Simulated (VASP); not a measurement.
The cell holds one CaSe (rock salt) (100) slab, with vacuum along c, ions free to move until forces fall under 0.03 eV/Å, no reconstruction beyond this cell, dipole correction on. Ionisation potential and electron affinity count from the cell's own band edges, surface states included.

Given:

```yaml
crystal:
  lattice:
    - [4.21751, 0.00000, 0.00000]
    - [0.00000, 4.21751, 0.00000]
    - [0.00000, 0.00000, 27.04158]
  atoms:
    - { symbol: Ca, position: [0.00000, 0.50000, 0.33797] }
    - { symbol: Ca, position: [0.50000, 0.00000, 0.44340] }
    - { symbol: Ca, position: [0.00000, 0.50000, 0.55660] }
    - { symbol: Ca, position: [0.50000, 0.00000, 0.66203] }
    - { symbol: Se, position: [0.00000, 0.50000, 0.44572] }
    - { symbol: Se, position: [0.50000, 0.00000, 0.33217] }
    - { symbol: Se, position: [0.00000, 0.50000, 0.66783] }
    - { symbol: Se, position: [0.50000, 0.00000, 0.55428] }
```

These are PBE GGA, VASP's PBE PAW potentials (set 64) (plane waves; VASP 6.6.1) values and carry that method's errors. Run with 400 eV cut-off, 5×5×1 Γ-centred mesh, Gaussian smearing of 0.050 eV, potentials Ca_sv Se.

Slab and bulk use different k-meshes, so the surface energy is good to a few per cent at best.

The surface energy is 0.37 J/m² and the ionisation potential is 4.83 eV. The electron affinity comes out as 2.59 eV. The band gap (on the k-mesh) is 2.23 eV.

The cell is a thin slab with vacuum, built from CaSe (rock salt): (100) face.
